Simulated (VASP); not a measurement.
These are r2SCAN meta-GGA, VASP's PBE PAW potentials (set 64) (plane waves; VASP 6.6.1) values and carry that method's errors.

VASP input:

**KPOINTS**
```
Automatic mesh
0
Gamma
5 5 3
0 0 0
```

File POSCAR:
```
Mg3Sb2
1.0
  2.2872148895  -3.9615725567   0.0000000000
  2.2872148895   3.9615725567   0.0000000000
  0.0000000000   0.0000000000   7.1283596687
Mg Sb
3 2
Cart
  0.0000000000   0.0000000000   0.0000000000
  2.2872148895   1.3205268266   4.5181776838
  2.2872148895  -1.3205268266   2.6101819849
  2.2872148895   1.3205268266   1.5997286909
  2.2872148895  -1.3205268266   5.5286309778
```

**INCAR**
```
ALGO = Normal
EDIFF = 1E-6
EDIFFG = -0.02
ENCUT = 400
IBRION = 2
ISIF = 3
ISMEAR = 0
LASPH = .True.
LCHARG = .False.
LMAXMIX = 4
LMIXTAU = .True.
LREAL = .False.
LWAVE = .False.
METAGGA = R2SCAN
NELM = 100
NSW = 60
PREC = Accurate
SIGMA = 0.05
SYSTEM = Mg3Sb2
```

POTCAR, in this order: Mg Sb (PBE.64 set). Program: vasp_std.

What VASP printed:

### OSZICAR
```
       N       E                     dE             d eps       ncg     rms          rms(c)
DAV:   1    -0.710719660069E+01   -0.71072E+01   -0.47199E+03   288   0.849E+02
DAV:   2    -0.641842178588E+02   -0.57077E+02   -0.52409E+02   356   0.131E+02
DAV:   3    -0.678864919277E+02   -0.37023E+01   -0.36359E+01   376   0.366E+01
DAV:   4    -0.679490605846E+02   -0.62569E-01   -0.62476E-01   344   0.529E+00
DAV:   5    -0.679500225458E+02   -0.96196E-03   -0.96193E-03   368   0.799E-01    0.416E+00
DAV:   6    -0.667062534758E+02    0.12438E+01   -0.10258E+00   336   0.558E+00    0.305E+00
DAV:   7    -0.659080000849E+02    0.79825E+00   -0.42940E-01   324   0.470E+00    0.158E+00
DAV:   8    -0.661991889533E+02   -0.29119E+00   -0.71978E-01   308   0.553E+00    0.692E-01
DAV:   9    -0.661725275278E+02    0.26661E-01   -0.65728E-02   304   0.221E+00    0.429E-01
DAV:  10    -0.661678412862E+02    0.46862E-02   -0.27507E-02   324   0.101E+00    0.165E-01
DAV:  11    -0.662060236791E+02   -0.38182E-01   -0.54469E-02   288   0.219E+00    0.455E-02
DAV:  12    -0.662062840209E+02   -0.26034E-03   -0.15166E-03   352   0.270E-01    0.906E-02
DAV:  13    -0.662062440880E+02    0.39933E-04   -0.21625E-05   328   0.416E-02    0.916E-02
DAV:  14    -0.662063227320E+02   -0.78644E-04   -0.56915E-05   332   0.711E-02    0.105E-01
DAV:  15    -0.662063817923E+02   -0.59060E-04   -0.88348E-04   296   0.306E-01    0.374E-01
DAV:  16    -0.662063473947E+02    0.34398E-04   -0.32584E-04   296   0.149E-01    0.237E-01
DAV:  17    -0.662065060639E+02   -0.15867E-03   -0.11325E-04   304   0.913E-02    0.884E-02
DAV:  18    -0.662065038879E+02    0.21760E-05   -0.35143E-05   304   0.562E-02    0.218E-02
DAV:  19    -0.662065035692E+02    0.31872E-06   -0.75826E-06   320   0.246E-02
   1 F= -.66206504E+02 E0= -.66206504E+02  d E =-.662065E+02
       N       E                     dE             d eps       ncg     rms          rms(c)
DAV:   1    -0.662162631441E+02   -0.97593E-02   -0.13902E-01   320   0.214E+00    0.201E-01
DAV:   2    -0.662146128832E+02    0.16503E-02   -0.54371E-03   328   0.502E-01    0.133E-01
DAV:   3    -0.662138358289E+02    0.77705E-03   -0.27402E-03   328   0.271E-01    0.249E-02
DAV:   4    -0.662138280732E+02    0.77558E-05   -0.13923E-04   304   0.995E-02    0.191E-02
DAV:   5    -0.662137952737E+02    0.32799E-04   -0.73105E-05   328   0.738E-02    0.823E-03
DAV:   6    -0.662138090592E+02   -0.13785E-04   -0.84448E-05   308   0.786E-02    0.333E-03
DAV:   7    -0.662138160337E+02   -0.69745E-05   -0.35677E-06   304   0.168E-02    0.280E-03
DAV:   8    -0.662138155950E+02    0.43865E-06   -0.11321E-06   184   0.111E-02
   2 F= -.66213816E+02 E0= -.66213816E+02  d E =-.731203E-02
       N       E                     dE             d eps       ncg     rms          rms(c)
DAV:   1    -0.662164956008E+02   -0.26796E-02   -0.63966E-02   312   0.145E+00    0.138E-01
DAV:   2    -0.662156770373E+02    0.81856E-03   -0.25931E-03   328   0.344E-01    0.898E-02
DAV:   3    -0.662153154923E+02    0.36155E-03   -0.12160E-03   328   0.180E-01    0.166E-02
DAV:   4    -0.662153095292E+02    0.59631E-05   -0.55739E-05   308   0.620E-02    0.143E-02
DAV:   5    -0.662152873928E+02    0.22136E-04   -0.36112E-05   324   0.542E-02    0.325E-03
DAV:   6    -0.662152985669E+02   -0.11174E-04   -0.34965E-05   316   0.546E-02    0.188E-03
DAV:   7    -0.662153015585E+02   -0.29916E-05   -0.15621E-06   216   0.116E-02    0.142E-03
DAV:   8    -0.662153014172E+02    0.14125E-06   -0.33942E-07   156   0.605E-03
   3 F= -.66215301E+02 E0= -.66215301E+02  d E =-.879785E-02
       N       E                     dE             d eps       ncg     rms          rms(c)
DAV:   1    -0.662176448598E+02   -0.23433E-02   -0.68248E-02   304   0.169E+00    0.855E-02
DAV:   2    -0.662176128274E+02    0.32032E-04   -0.33290E-03   324   0.367E-01    0.627E-02
DAV:   3    -0.662175264876E+02    0.86340E-04   -0.50304E-04   320   0.140E-01    0.203E-02
DAV:   4    -0.662175342351E+02   -0.77476E-05   -0.47237E-05   316   0.528E-02    0.668E-03
DAV:   5    -0.662175351083E+02   -0.87317E-06   -0.12231E-05   340   0.261E-02    0.361E-03
DAV:   6    -0.662175359697E+02   -0.86139E-06   -0.91885E-06   312   0.277E-02
   4 F= -.66217536E+02 E0= -.66217536E+02  d E =-.223455E-02
       N       E                     dE             d eps       ncg     rms          rms(c)
DAV:   1    -0.662177168772E+02   -0.18177E-03   -0.71189E-03   312   0.547E-01    0.279E-02
DAV:   2    -0.662177161331E+02    0.74409E-06   -0.35514E-04   316   0.120E-01    0.205E-02
DAV:   3    -0.662177093374E+02    0.67957E-05   -0.53271E-05   324   0.458E-02    0.674E-03
DAV:   4    -0.662177114793E+02   -0.21419E-05   -0.50528E-06   316   0.172E-02    0.222E-03
DAV:   5    -0.662177121129E+02   -0.63358E-06   -0.12301E-06   156   0.846E-03
   5 F= -.66217712E+02 E0= -.66217712E+02  d E =-.241070E-02
       N       E                     dE             d eps       ncg     rms          rms(c)
DAV:   1    -0.662181160461E+02   -0.40457E-03   -0.12168E-02   320   0.715E-01    0.370E-02
DAV:   2    -0.662181062747E+02    0.97714E-05   -0.59507E-04   328   0.170E-01    0.229E-02
DAV:   3    -0.662180868391E+02    0.19436E-04   -0.91037E-05   344   0.631E-02    0.789E-03
DAV:   4    -0.662180840864E+02    0.27527E-05   -0.12563E-05   304   0.265E-02    0.305E-03
DAV:   5    -0.662180841349E+02   -0.48503E-07   -0.31991E-06   324   0.133E-02
   6 F= -.66218084E+02 E0= -.66218084E+02  d E =-.372022E-03
```

File OUTCAR:
```
------------------------ aborting loop because EDIFF is reached ----------------------------------------
  FORCE on cell =-STRESS in cart. coord.  units (eV):
  Direction    XX          YY          ZZ          XY          YZ          ZX
  --------------------------------------------------------------------------------------
  Total        0.0320438      0.0320438     -0.0136755      0.0000000      0.0000000      0.0000000
  in kB        0.3924050      0.3924050     -0.1674694      0.0000000      0.0000000      0.0000000
  external PRESSURE =       0.2057802 kB  Pullay stress =       0.0000000 kB
  volume of cell :      130.83
      direct lattice vectors                 reciprocal lattice vectors
     2.283845097 -3.955735904  0.000000000     0.218929034 -0.126398731 -0.000000000
     2.283845097  3.955735904 -0.000000000     0.218929034  0.126398731  0.000000000
     0.000000000 -0.000000000  7.240955446    -0.000000000  0.000000000  0.138103322
 POSITION                                       TOTAL-FORCE (eV/Angst)
 -----------------------------------------------------------------------------------
      0.00000     -0.00000      7.24096        -0.000000      0.000000      0.000000
      2.28385      1.31858      4.58859        -0.000000      0.000000     -0.006097
      2.28385     -1.31858      2.65236        -0.000000      0.000000      0.006097
      2.28385      1.31858      1.65329        -0.000000     -0.000000      0.013033
      2.28385     -1.31858      5.58767         0.000000      0.000000     -0.013033
 -----------------------------------------------------------------------------------
    total drift:                               -0.000000     -0.000000      0.000000
  FREE ENERGIE OF THE ION-ELECTRON SYSTEM (eV)
  ---------------------------------------------------
  free  energy   TOTEN  =       -66.2180841349 eV

  energy  without entropy=      -66.2180841349  energy(sigma->0) =      -66.21808413

 reached required accuracy - stopping structural energy minimisation
```
(Selected blocks of OUTCAR.)

**CONTCAR**
```
Mg3Sb2
   1.00000000000000
     2.2838450969923239   -3.9557359041508926    0.0000000000000000
     2.2838450969923239    3.9557359041508926   -0.0000000000000000
     0.0000000000000000   -0.0000000000000000    7.2409554464970158
  Mg              Sb
     3     2
Direct
     0.0000000000000000    0.0000000000000000    1.0000000000000000
     0.3333330000000032    0.6666669999999968    0.6336996144259488
     0.6666669999999968    0.3333330000000032    0.3663003855740512
     0.3333330000000032    0.6666669999999968    0.2283244740087227
     0.6666669999999968    0.3333330000000032    0.7716755259912772
```

### OUTCAR
```
 val. band max:        4.3735338598   @ k =   0.0000   0.0000   0.0000

 cond. band min:       4.9281550458   @ k =   0.0000   0.4000   0.3333


 Fermi energy:         4.6134277022

 k-point     1 :       0.0000    0.0000    0.0000
  band No.  band energies     occupation
      1      -6.3245      2.00000
      2      -5.0117      2.00000
      3      -0.6767      2.00000
      4       3.2132      2.00000
      5       3.2132      2.00000
      6       3.9515      2.00000
      7       3.9515      2.00000
      8       4.3735      2.00000
      9       6.1378      0.00000
     10       6.1566      0.00000
     11       7.7804      0.00000
     12       7.7804      0.00000

 k-point     2 :       0.2000    0.0000    0.0000
  band No.  band energies     occupation
      1      -6.0399      2.00000
      2      -4.8525      2.00000
      3      -0.3220      2.00000
      4       1.4779      2.00000
      5       2.3841      2.00000
      6       2.6290      2.00000
      7       3.8319      2.00000
      8       3.9522      2.00000
      9       6.2328      0.00000
     10       7.2147      0.00000
     11       7.7245      0.00000
     12       8.0891      0.00000

 k-point     3 :       0.4000    0.0000    0.0000
  band No.  band energies     occupation
      1      -5.3620      2.00000
      2      -4.6733      2.00000
      3      -0.1863      2.00000
      4       0.6756      2.00000
      5       0.7669      2.00000
      6       2.0535      2.00000
      7       2.6189      2.00000
      8       3.4723      2.00000
      9       5.2723      0.00000
     10       6.8301      0.00000
     11       6.9783      0.00000
     12       7.5978      0.00000

 k-point     4 :       0.2000    0.2000    0.0000
  band No.  band energies     occupation
      1      -5.5438      2.00000
      2      -4.6727      2.00000
      3       0.3105      2.00000
      4       0.6547      2.00000
      5       0.7184      2.00000
      6       1.9820      2.00000
...
```

Unless said otherwise, spin-orbit coupling is left out, though it shifts the bands of the heavy elements here.

The compound is Mg3Sb2 in the a-la2o3 structure. This run relaxes it. Symmetry was kept, so distortions that lower it aren't found. The start is the result of an earlier pass.
